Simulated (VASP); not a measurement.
Here is the system:

```
CELL_PARAMETERS angstrom
      1.59951    -2.77043     0.00000
      1.59951     2.77043     0.00000
      0.00000     0.00000    12.42939
ATOMIC_POSITIONS crystal
  Mo 0.33333 0.66667 0.25000
  Mo 0.66667 0.33333 0.75000
  S  0.33333 0.66667 0.87746
  S  0.66667 0.33333 0.37746
  S  0.66667 0.33333 0.12254
  S  0.33333 0.66667 0.62254
```

Level of theory: rev-vdW-DF2, VASP's PBE PAW potentials (set 64) (plane waves; VASP). Settings: 520 eV cut-off, 8×8×2 Γ-centred mesh, Gaussian smearing of 0.050 eV, potentials Mo_sv S.

### Question
The ions and cell shape at fixed volume are relaxed. What does this cell relax into?

### Answer

```
CELL_PARAMETERS angstrom
      1.58833    -2.75107     0.00000
      1.58833     2.75107     0.00000
      0.00000     0.00000    12.60497
ATOMIC_POSITIONS crystal
  Mo 0.33333 0.66667 0.25000
  Mo 0.66667 0.33333 0.75000
  S  0.33333 0.66667 0.87435
  S  0.66667 0.33333 0.37435
  S  0.66667 0.33333 0.12565
  S  0.33333 0.66667 0.62565
```
Space group P6_3/mmc (194), at a tolerance of 0.03 Å.

### Question
How much energy does the relaxation gain?

### Answer
The energy (σ→0) changes by -5.5 meV/atom, in 5 ionic steps.

```json
[
 {"step": "1", "E(σ→0) (eV)": "-33.5547", "max force (eV/Å)": "0.449", "pressure (GPa)": "-4.12", "volume (Å³)": "110.16"},
 {"step": "2", "E(σ→0) (eV)": "-33.5747", "max force (eV/Å)": "0.029", "pressure (GPa)": "-2.22", "volume (Å³)": "110.16"},
 {"step": "3", "E(σ→0) (eV)": "-33.5747", "max force (eV/Å)": "0.027", "pressure (GPa)": "-2.21", "volume (Å³)": "110.16"},
 {"step": "4", "E(σ→0) (eV)": "-33.5844", "max force (eV/Å)": "0.010", "pressure (GPa)": "-1.56", "volume (Å³)": "110.16"},
 {"step": "5", "E(σ→0) (eV)": "-33.5876", "max force (eV/Å)": "0.007", "pressure (GPa)": "-0.91", "volume (Å³)": "110.16"}
]
```

The compound is MoS2 in the 2H layered structure. This cell is one point of a volume scan, at 1.03 of the reference volume. Symmetry was kept, so distortions that lower it aren't found.
